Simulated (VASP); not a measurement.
Computed with LDA (Ceperley-Alder, Perdew-Zunger), VASP's LDA PAW potentials (set 64) (plane waves; VASP).

VASP ran on this input.

### INCAR
```
SYSTEM = AgSbTe2
PREC = Accurate
ENCUT = 400
EDIFF = 1E-7
NELM = 100
ALGO = Normal
LREAL = .FALSE.
LASPH = .TRUE.
ISMEAR = 0
SIGMA = 0.05
LMAXMIX = 4
LWAVE = .FALSE.
LCHARG = .FALSE.
LORBIT = 11
ICHARG = 11
```

### POSCAR
```
AgSbTe2
7.1670450
  0.2958272787   0.1707959400   0.9398483919
 -0.2958272787   0.1707959400   0.9398483919
  0.0000000000  -0.3415918800   0.9398483919
Ag Sb Te
1 1 2
Cart
  0.0000000000   0.0000000000   1.4097725878
  0.0000000000   0.0000000000   0.0000000000
  0.0000000000   0.0000000000   0.6858669262
 -0.0000000000  -0.0000000000   2.1336782494
```

**KPOINTS**
```
k-points along high-symmetry lines
12
Line-mode
Reciprocal
  0.000000   0.000000   0.000000 ! GAMMA
  0.500000   0.500000   0.500000 ! T

  0.500000   0.500000   0.500000 ! T
  0.811401   0.188599   0.500000 ! H_2

  0.500000  -0.188599   0.188599 ! H_0
  0.500000   0.000000   0.000000 ! L

  0.500000   0.000000   0.000000 ! L
  0.000000   0.000000   0.000000 ! GAMMA

  0.000000   0.000000   0.000000 ! GAMMA
  0.344300  -0.344300   0.000000 ! S_0

  0.655700   0.000000   0.344300 ! S_2
  0.500000   0.000000   0.500000 ! F

  0.500000   0.000000   0.500000 ! F
  0.000000   0.000000   0.000000 ! GAMMA
```

POTCAR, in this order: Ag Sb Te (LDA.64 set). Program: vasp_std. Read from the step before: CHGCAR.

Output of the run:

OSZICAR:
```
       N       E                     dE             d eps       ncg     rms          rms(c)
DAV:   1     0.126842537968E+03    0.12684E+03   -0.98384E+03  3024   0.104E+03
DAV:   2    -0.744604596849E+01   -0.13429E+03   -0.13177E+03  3720   0.211E+02
DAV:   3    -0.138743346273E+02   -0.64283E+01   -0.62481E+01  3536   0.475E+01
DAV:   4    -0.139957105439E+02   -0.12138E+00   -0.12047E+00  3930   0.663E+00
DAV:   5    -0.139972261560E+02   -0.15156E-02   -0.15153E-02  3606   0.687E-01
DAV:   6    -0.139972722855E+02   -0.46129E-04   -0.46128E-04  4124   0.911E-02
DAV:   7    -0.139972740296E+02   -0.17441E-05   -0.17443E-05  3646   0.129E-02
DAV:   8    -0.139972741153E+02   -0.85671E-07   -0.85099E-07  3052   0.230E-03
   1 F= -.13997274E+02 E0= -.13996524E+02  d E =-.149961E-02
```

File OUTCAR:
```
 val. band max:        7.5707757052   @ k =   0.6699   0.3301   0.5000

 cond. band min:       7.5915408719   @ k =   0.5000  -0.0857   0.0857



 k-point     1 :       0.0000    0.0000    0.0000
  band No.  band energies     occupation
      1      -5.7743      2.00000
      2      -3.8703      2.00000
      3      -1.2597      2.00000
      4       2.4107      2.00000
      5       2.4107      2.00000
      6       3.0065      2.00000
      7       3.1388      2.00000
      8       3.1388      2.00000
      9       5.3918      2.00000
     10       5.6909      2.00000
     11       5.6909      2.00000
     12       5.7765      2.00000
     13       7.1100      2.00000
     14       7.1100      2.00000
     15       8.4375      0.00000
     16       8.4375      0.00000
     17       8.5793      0.00000
     18      11.4846      0.00000

 k-point     2 :       0.0455    0.0455    0.0455
  band No.  band energies     occupation
      1      -5.7694      2.00000
      2      -3.8877      2.00000
      3      -1.2365      2.00000
      4       2.4106      2.00000
      5       2.4106      2.00000
      6       2.9983      2.00000
      7       3.1387      2.00000
      8       3.1387      2.00000
      9       5.3017      2.00000
     10       5.6953      2.00000
     11       5.6953      2.00000
     12       5.8699      2.00000
     13       7.0932      2.00000
     14       7.0932      2.00000
     15       8.4570      0.00000
     16       8.4570      0.00000
     17       8.5700      0.00000
     18      11.5040      0.00000

 k-point     3 :       0.0909    0.0909    0.0909
  band No.  band energies     occupation
      1      -5.7546      2.00000
      2      -3.9378      2.00000
      3      -1.1692      2.00000
      4       2.4103      2.00000
      5       2.4103      2.00000
      6       2.9737      2.00000
      7       3.1384      2.00000
      8       3.1384      2.00000
      9       5.1336      2.00000
     10       5.7084      2.00000
...
```

The density is held fixed in this step, so its total energy and stress have no physical meaning. Unless said otherwise, spin-orbit coupling is left out, though it shifts the bands of the heavy elements here.

The structure comes from a computed database's AgSbTe2 entry (R-3m); how it stands against other phases isn't given here. It was relaxed first, which changed the volume by -9 %.
